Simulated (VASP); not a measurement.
The system is V3RuN.

```
CELL_PARAMETERS angstrom
3.88997 0.00000 0.00000
0.00000 3.88997 0.00000
0.00000 0.00000 3.88997
ATOMIC_POSITIONS crystal
Ru 0.00000 0.00000 0.00000
V 0.00000 0.50000 0.50000
V 0.50000 0.00000 0.50000
V 0.50000 0.50000 0.00000
N 0.50000 0.50000 0.50000
```

The cell was built by a generator and needn't be a form met in nature.

- Program: VASP 6.6.1
- Task: relaxation of cell and atoms
- Functional: PBE
- Potentials or basis: VASP PAW PBE potentials, release 64 (Ru_pv, V_sv, N)
- Cutoff: 600 eV
- k mesh: 5 × 5 × 5
- Occupations: fermi-dirac, width 0.001 eV
- Spin: no spin polarisation

At the start: pressure 4.6 GPa; volume 11.77 Å³/atom.

Problem. How do energy, volume and symmetry change on relaxing?

Solution. Over 3 steps the energy falls by 2.9 meV/atom and the volume is 11.98 Å³/atom (+1.8 %); space group Pm-3m (No. 221, to 0.05 Å).

The path:
| step | energy change (eV) | largest force (eV/Å) | pressure (GPa) | volume (Å³) |
| --- | --- | --- | --- | --- |
| 1 | 0.0000 | 0.0000 | 4.57 | 58.86 |
| 2 | 0.0279 | 0.0000 | -7.12 | 61.77 |
| 3 | -0.0147 | 0.0000 | -0.03 | 59.92 |

Final structure:
```
Ru V N
1.0
     3.91308    0.00000    0.00000
     0.00000    3.91308    0.00000
     0.00000    0.00000    3.91308
Ru V N
1 3 1
Direct
  0.00000 0.00000 0.00000
  0.00000 0.50000 0.50000
  0.50000 0.00000 0.50000
  0.50000 0.50000 0.00000
  0.50000 0.50000 0.50000
```

Caveat: the run has no spin polarisation.

Run time: the PBE cell relaxation behind this (5 atoms in its input) took 32 s (wall time) on one MPI rank of Intel Xeon 6975P-C (Granite Rapids). Launch command: `mpirun -np 1 vasp_std > vasp.out`. The host was shared, so the time is rough.
